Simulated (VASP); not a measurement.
OSZICAR of a VASP run on EuS (rock salt):

OSZICAR:
```
       N       E                     dE             d eps       ncg     rms          rms(c)
DAV:   1     0.734954297943E+02    0.73495E+02   -0.59212E+03   440   0.112E+03
DAV:   2    -0.476114000911E+01   -0.78257E+02   -0.74373E+02   671   0.301E+02
DAV:   3    -0.109484655014E+02   -0.61873E+01   -0.61189E+01   717   0.654E+01
DAV:   4    -0.110531119118E+02   -0.10465E+00   -0.10431E+00   712   0.738E+00
DAV:   5    -0.110547617508E+02   -0.16498E-02   -0.16466E-02   684   0.863E-01    0.135E+01
DAV:   6    -0.107301931016E+02    0.32457E+00   -0.97651E-01   696   0.592E+00    0.953E+00
DAV:   7    -0.107421222743E+02   -0.11929E-01   -0.17667E-01   760   0.280E+00    0.339E+00
DAV:   8    -0.107443464660E+02   -0.22242E-02   -0.24129E-02   693   0.106E+00    0.151E-01
DAV:   9    -0.107445528548E+02   -0.20639E-03   -0.76665E-04   575   0.230E-01    0.115E-01
DAV:  10    -0.107447887722E+02   -0.23592E-03   -0.37474E-04   674   0.140E-01    0.833E-02
DAV:  11    -0.107447764442E+02    0.12328E-04   -0.11487E-04   701   0.641E-02    0.221E-02
DAV:  12    -0.107447765428E+02   -0.98598E-07   -0.43483E-06   733   0.185E-02
   1 F= -.10744777E+02 E0= -.10744777E+02  d E =-.107448E+02
```

**Question.** Which electronic solver shows in the log?

**Answer.** It is blocked Davidson (ALGO = Normal, or the opening steps of other solvers). The INCAR had ALGO = Normal.

**Question.** Can the final energy be trusted as converged?

**Answer.** The calculation finished and met its thresholds. It stopped with EDIFF = 1E-6, NELM = 100, NSW = 60 and EDIFFG = -0.01 after 1 ionic step (PW91 GGA, plane waves, VASP's PBE PAW potentials (set 64)). The 4f electrons are frozen in the core of the lanthanide potential, so 4f levels, which can set the real gap, and their magnetism are missing.

The compound is EuS in the rock salt structure. It was relaxed first. The start is the result of an earlier pass.
